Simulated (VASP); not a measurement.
Given:

```
CELL_PARAMETERS angstrom
      0.00000     3.27520     3.27520
      3.27520     0.00000     3.27520
      3.27520     3.27520     0.00000
ATOMIC_POSITIONS crystal
  Sn 0.00000 0.00000 0.00000
  Sn 0.25000 0.25000 0.25000
```

These are vdW-DF-cx, VASP's PBE PAW potentials (set 64) (plane waves; VASP) values and carry that method's errors. Settings: 520 eV cut-off, Gaussian smearing of 0.050 eV, potentials Sn_d, no spin–orbit coupling (which in tin would split the degenerate p levels at Γ markedly).

Question: Give the energies of bands 12 to 17 at the high-symmetry points, in eV from the Fermi level.

Answer: 
| band | Γ | X | U | L | W |
|---|---|---|---|---|---|
| 12 | -0.93 | -7.45 | -6.98 | -6.22 | -7.40 |
| 13 | 0.09 | -2.38 | -3.26 | -1.08 | -2.94 |
| 14 | 0.09 | -2.38 | -2.03 | -1.08 | -2.94 |
| 15 | 0.09 | 0.81 | 1.07 | -0.12 | 3.30 |
| 16 | 2.13 | 0.81 | 3.29 | 3.19 | 3.30 |
| 17 | 2.13 | 7.49 | 5.59 | 3.19 | 4.00 |

It has no gap at this level: it comes out as a metal or semimetal.

The compound is Sn in the diamond structure, grey tin, stable below 13 °C. It was relaxed first.
